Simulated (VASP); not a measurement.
Computed with vdW-DF2, VASP's PBE PAW potentials (set 64) (plane waves; VASP).

A VASP calculation is set up with these files.

INCAR:
```
SYSTEM = MnAs
PREC = Accurate
ENCUT = 520
EDIFF = 1E-7
NELM = 100
ALGO = Normal
LREAL = .FALSE.
LASPH = .TRUE.
ISMEAR = 1
SIGMA = 0.1
GGA = ML
ZAB_VDW = -1.8867
LUSE_VDW = .TRUE.
AGGAC = 0.0
LMAXMIX = 4
LWAVE = .FALSE.
LCHARG = .FALSE.
ISIF = 4
IBRION = 2
NSW = 30
EDIFFG = -0.01
```

File POSCAR:
```
MnAs
1
    1.9403425711    -3.3607713563     0.0000000000
    1.9403425711     3.3607713563     0.0000000000
    0.0000000000     0.0000000000     4.8260395711
Mn As
2 2
Direct
  0.0000000000   1.0000000000   0.5000000000
  0.0000000000   1.0000000000   0.0000000000
  0.3333330000   0.6666670000   0.2500000000
  0.6666670000   0.3333330000   0.7500000000
```

**KPOINTS**
```
Automatic mesh
0
Gamma
9 9 7
0 0 0
```

POTCAR, in this order: Mn_pv As (PBE.64 set). Program: vasp_std.

Output

**OSZICAR**
```
       N       E                     dE             d eps       ncg     rms          rms(c)
DAV:   1     0.359031516069E+03    0.35903E+03   -0.20450E+04  2184   0.181E+03
DAV:   2     0.714382754675E+01   -0.35189E+03   -0.34510E+03  2154   0.482E+02
DAV:   3    -0.164044690397E+02   -0.23548E+02   -0.22989E+02  2802   0.124E+02
DAV:   4    -0.170688632084E+02   -0.66439E+00   -0.65460E+00  2542   0.181E+01
DAV:   5    -0.170840561241E+02   -0.15193E-01   -0.15134E-01  2428   0.298E+00    0.162E+01
DAV:   6    -0.205254695206E+02   -0.34414E+01   -0.76385E+01  2688   0.737E+01    0.234E+01
DAV:   7    -0.148028137810E+02    0.57227E+01   -0.45562E+01  2682   0.535E+01    0.418E+00
DAV:   8    -0.148123466957E+02   -0.95329E-02   -0.13840E+00  2306   0.823E+00    0.150E+00
DAV:   9    -0.148092395958E+02    0.31071E-02   -0.12001E-01  2804   0.266E+00    0.526E-01
DAV:  10    -0.148112135861E+02   -0.19740E-02   -0.13393E-02  2484   0.103E+00    0.119E-01
DAV:  11    -0.148112525328E+02   -0.38947E-04   -0.97380E-04  2646   0.343E-01    0.481E-02
DAV:  12    -0.148112387205E+02    0.13812E-04   -0.65251E-05  2356   0.758E-02    0.136E-02
DAV:  13    -0.148112357147E+02    0.30058E-05   -0.15614E-05  2826   0.258E-02    0.458E-03
DAV:  14    -0.148112354501E+02    0.26464E-06   -0.10999E-06  2268   0.777E-03    0.256E-03
DAV:  15    -0.148112357240E+02   -0.27395E-06   -0.21089E-07  1604   0.292E-03    0.106E-03
DAV:  16    -0.148112358057E+02   -0.81664E-07   -0.77660E-08  1118   0.150E-03
   1 F= -.14811236E+02 E0= -.14810861E+02  d E =-.148112E+02
```

File OUTCAR:
```
------------------------ aborting loop because EDIFF is reached ----------------------------------------
  FORCE on cell =-STRESS in cart. coord.  units (eV):
  Direction    XX          YY          ZZ          XY          YZ          ZX
  --------------------------------------------------------------------------------------
  Total        0.0248600      0.0248600      0.0738313     -0.0000000      0.0000000      0.0000000
  in kB        0.6328106      0.6328103      1.8793734     -0.0000000      0.0000000      0.0000000
  external PRESSURE =       1.0483314 kB  Pullay stress =       0.0000000 kB
  volume of cell :       62.94
      direct lattice vectors                 reciprocal lattice vectors
     1.940342571 -3.360771356  0.000000000     0.257686456 -0.148775369  0.000000000
     1.940342571  3.360771356  0.000000000     0.257686456  0.148775369  0.000000000
     0.000000000  0.000000000  4.826039571     0.000000000  0.000000000  0.207209242
 POSITION                                       TOTAL-FORCE (eV/Angst)
 -----------------------------------------------------------------------------------
      0.00000      0.00000      2.41302        -0.000000      0.000000     -0.000000
      0.00000      0.00000      0.00000        -0.000000      0.000000     -0.000000
      1.94034      1.12026      1.20651         0.000000     -0.000000      0.000000
      1.94034     -1.12026      3.61953        -0.000000      0.000000      0.000000
 -----------------------------------------------------------------------------------
    total drift:                                0.000000      0.000000      0.000000
  FREE ENERGIE OF THE ION-ELECTRON SYSTEM (eV)
  ---------------------------------------------------
  free  energy   TOTEN  =       -14.8112358057 eV

  energy  without entropy=      -14.8101100991  energy(sigma->0) =      -14.81086057

 reached required accuracy - stopping structural energy minimisation
```
(Selected blocks of OUTCAR.)

**OUTCAR**
```
 val. band max:        7.1893094313   @ k =   0.4444  -0.0000   0.2857

 cond. band min:       7.1962247731   @ k =   0.3333   0.1111   0.4286


 Fermi energy:         7.1940149337

 k-point     1 :       0.0000    0.0000    0.0000
  band No.  band energies     occupation
      1     -41.1868      2.00000
      2     -40.6786      2.00000
      3     -40.5710      2.00000
      4     -40.5709      2.00000
      5     -40.5126      2.00000
      6     -40.5126      2.00000
      7      -6.0353      2.00000
      8      -2.4099      2.00000
      9       1.8995      2.00000
     10       3.3997      2.00000
     11       3.3997      2.00000
     12       4.4409      2.00000
     13       5.4700      2.00000
     14       5.4700      2.00000
     15       6.6352      2.00000
     16       6.6352      2.00000
     17       7.5244     -0.00003
     18       7.5245     -0.00003
     19       7.8591     -0.00000
     20       7.8591     -0.00000
     21       9.5171      0.00000
     22      10.0047      0.00000

 k-point     2 :       0.1111   -0.0000    0.0000
  band No.  band energies     occupation
      1     -41.1866      2.00000
      2     -40.6785      2.00000
      3     -40.5716      2.00000
      4     -40.5711      2.00000
      5     -40.5130      2.00000
      6     -40.5127      2.00000
      7      -5.9014      2.00000
      8      -2.4801      2.00000
      9       2.0651      2.00000
     10       3.4438      2.00000
     11       3.4744      2.00000
     12       4.3611      2.00000
     13       5.1963      2.00000
     14       5.3285      2.00000
     15       6.4170      2.00000
     16       6.6876      2.00000
     17       7.0386      2.05034
     18       7.4594     -0.00113
     19       7.8346     -0.00000
     20       7.8572     -0.00000
     21       9.4087      0.00000
     22      10.0629      0.00000

 k-point     3 :       0.2222   -0.0000    0.0000
  band No.  band energies     occupation
      1     -41.1863      2.00000
...
```

The compound is MnAs in the NiAs type structure. It was relaxed first, which changed the volume by -8 %. The run is not spin-polarised, so no magnetic state was tried.
